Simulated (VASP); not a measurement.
Data:

```xyz
4
Lattice="3.9575 0.0000 0.0000 0.0000 3.9575 0.0000 0.0000 0.0000 3.9575" Properties=species:S:1:pos:R:3 pbc="T T T"
Mn     0.0000     0.0000     0.0000
Pt     0.0000     1.9787     1.9787
Pt     1.9787     0.0000     1.9787
Pt     1.9787     1.9787     0.0000
```

Level of theory: LDA (Ceperley-Alder, Perdew-Zunger), VASP's LDA PAW potentials (set 64) (plane waves; VASP). Run with 300 eV cut-off, 9×9×9 Γ-centred mesh, Fermi-Dirac smearing of 0.10 eV, potentials Mn_pv Pt.

The run has a spin-polarised start. Other spin orders were not tried in this run.

Problem. Give the spin-up energies of bands 13 to 26 at the high-symmetry points, in eV from the Fermi level.

Solution. 
```
band      Γ      X      M      R
----  -----  -----  -----  -----
13    -3.11  -3.70  -3.71  -3.14
14    -1.46  -2.75  -3.59  -2.82
15    -1.46  -2.47  -2.87  -2.82
16    -0.33  -1.92  -2.34  -0.39
17    -0.33  -1.92  -2.33  -0.39
18    -0.15  -1.76  -2.33  -0.39
19    -0.15  -1.72  -1.86  -0.37
20    -0.15  -1.72  -1.60  -0.37
21     0.10  -1.61  -1.49  -0.37
22     0.52  -1.01  -1.49  -0.33
23     0.52  -0.71  -1.44  -0.33
24     0.52  -0.16   0.72  -0.18
25     1.82   0.52   1.52   0.11
26     1.82   7.18   1.85   0.11
```

Problem. Give the spin-down energies of bands 13 to 26 at the high-symmetry points, in eV from the Fermi level.

Solution. 
```tsv
band	Γ	X	M	R
13	-2.50	-3.31	-3.33	-2.56
14	-0.87	-2.64	-2.83	-1.88
15	-0.87	-2.29	-2.25	-1.88
16	0.20	-1.82	-2.24	-0.19
17	0.62	-1.82	-2.24	-0.12
18	0.62	-1.67	-1.51	-0.12
19	0.62	-0.62	-1.34	-0.12
20	1.94	0.63	-1.10	0.21
21	1.94	0.80	1.09	0.21
22	2.05	0.80	1.09	0.21
23	2.05	1.26	1.28	1.74
24	2.05	1.51	1.98	1.74
25	2.33	2.32	1.98	1.74
26	2.33	7.24	3.00	2.05
```

It has no gap at this level: it comes out as a metal or semimetal.

The structure comes from a computed database's MnPt3 entry (Pm-3m); how it stands against other phases isn't given here. The cell was not relaxed at this level.
